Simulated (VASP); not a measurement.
A convergence study with VASP on Yb (fcc): one setting is varied, all else stays as given below, so the limit is that of these other settings.

```yaml
crystal:
  lattice:
    - [0.00000, 2.74000, 2.74000]
    - [2.74000, 0.00000, 2.74000]
    - [2.74000, 2.74000, 0.00000]
  atoms:
    - { symbol: Yb, position: [0.00000, 0.00000, 0.00000] }
```

Method: PBE GGA, VASP's PBE PAW potentials (set 64) (plane waves; VASP). The tightest run used: 550 eV cut-off, 21×21×21 Γ-centred mesh, first-order Methfessel-Paxton smearing of 0.10 eV, potentials Yb_2.

The 4f electrons are frozen in the core of the potential, so the 4f levels are missing from the bands. Yb is divalent here, with a filled 4f shell that carries no moment.

The reference is 21×21×21 mesh, which took about 40 core-seconds. Costs are core time on shared hosts, one run each; read them as rough ratios.

### Question
Of the settings 1×1×1 mesh; 2×2×2 mesh; 3×3×3 mesh; 4×4×4 mesh; 5×5×5 mesh; 6×6×6 mesh; 7×7×7 mesh; 8×8×8 mesh; 9×9×9 mesh; 10×10×10 mesh; 11×11×11 mesh; 12×12×12 mesh; 13×13×13 mesh; 14×14×14 mesh; 15×15×15 mesh; 16×16×16 mesh; 17×17×17 mesh; 18×18×18 mesh; 19×19×19 mesh; 20×20×20 mesh; 21×21×21 mesh, which is the lowest that keeps the difference from the reference in the stress, largest component (GPa) within 0.2 from there on, and what does it cost?

### Answer
7×7×7 mesh; its cost over the reference is about 1/8.
```csv
setting,"difference in the stress, largest component (GPa)",cost over the reference
1×1×1 mesh,6.20,about 1/10
2×2×2 mesh,6.18,about 1/10
3×3×3 mesh,1.54,about 1/10
4×4×4 mesh,0.14,about 1/9
5×5×5 mesh,0.08,about 1/10
6×6×6 mesh,0.24,about 1/6
7×7×7 mesh,0.02,about 1/8
8×8×8 mesh,0.00,about 1/6
9×9×9 mesh,0.02,about 1/6
10×10×10 mesh,0.00,about 1/3
11×11×11 mesh,0.01,about 1/3
12×12×12 mesh,0.01,about 1/3
13×13×13 mesh,0.00,within a factor of 2
14×14×14 mesh,0.01,within a factor of 2
15×15×15 mesh,0.01,about 1/2
16×16×16 mesh,0.00,within a factor of 2
17×17×17 mesh,0.01,within a factor of 2
18×18×18 mesh,0.00,within a factor of 2
19×19×19 mesh,0.01,within a factor of 2
20×20×20 mesh,0.01,within a factor of 2
21×21×21 mesh,0.00,reference
```

Left out are rungs that failed or repeat a setting and relaxations that didn't move; long series are thinned to 24 rows.

The compound is Yb in the fcc structure. The cell was not relaxed at this level.
